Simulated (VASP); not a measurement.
Set up this calculation in VASP 6.6.1, as the native input.

```yaml
Task: single point
Functional: PBEsol
Potentials_or_basis: VASP PAW PBE potentials, release 64 (Na_pv, Be, H)
Cutoff: 520 eV
k_mesh: 4 × 4 × 1
Occupations: gaussian, width 0.1 eV
Spin: no spin polarisation
Dipole_correction: no
Further_INCAR_settings: ALGO = Normal; EDIFF = 1e-07; NBANDS = 23
```

The structure of NaBeH3 lies in POSCAR:

```
NaBeH3
1.0
    3.2726920000      0.0000000000      0.0000000000
    0.0022710000      3.2642090000      0.0000000000
    0.0000000000      0.0000000000     18.3239250000
Na Be H
2 2 6
Direct
    0.4769084641      0.5220100796      0.1334383327
    0.5085178123      0.5230400382      0.3093054026
    0.9722383763      0.9648806189      0.0534044971
    0.0168212049      0.9807913648      0.2209230282
    0.5454160510      0.9921855494      0.0485150971
    0.4708344020      0.0682603350      0.2124075491
    0.1116565127      0.4643875438      0.0539521418
   -0.0042221712      0.5842649781      0.2251544361
    0.9295072593      0.9859218573      0.1506474186
   -0.0692874249      0.0415681104      0.3319696517
```

The cell was built by a generator and needn't be a form met in nature.

The input as run:

INCAR

```
PREC = Accurate
ENCUT = 520
EDIFF = 1E-7
ISMEAR = 0
SIGMA = 0.1
LREAL = F
LASPH = T
NELM = 80
ALGO = Normal
ISIF = 2
LWAVE = F
LCHARG = F
GGA = PS
NBANDS = 23
```

KPOINTS

```
regular mesh
0
Gamma
  4 4 1
```

Potentials or basis: VASP PAW PBE potentials, release 64 (Na_pv, Be, H).

Command:

```sh
$ cat potpaw_PBE.64/Na_pv/POTCAR potpaw_PBE.64/Be/POTCAR potpaw_PBE.64/H/POTCAR > POTCAR
$ mpirun -np 1 vasp_std > vasp.out
```

Results of the run:

| Item | Value |
| --- | --- |
| Largest force | 3.167 eV/Å |
| Band gap on the k mesh | 1.37 eV, indirect (least direct gap 2.09 eV) |

Caveat: the k mesh is coarse (spacing up to 0.48 Å⁻¹), so the values aren't converged; the PAW data sets were made with another functional, which shifts forces and pressure a little.

It took 28 s on 1 thread of Intel(R) Xeon(R) 6975P-C (Granite Rapids) (shared host), peak memory 0.27 GiB.
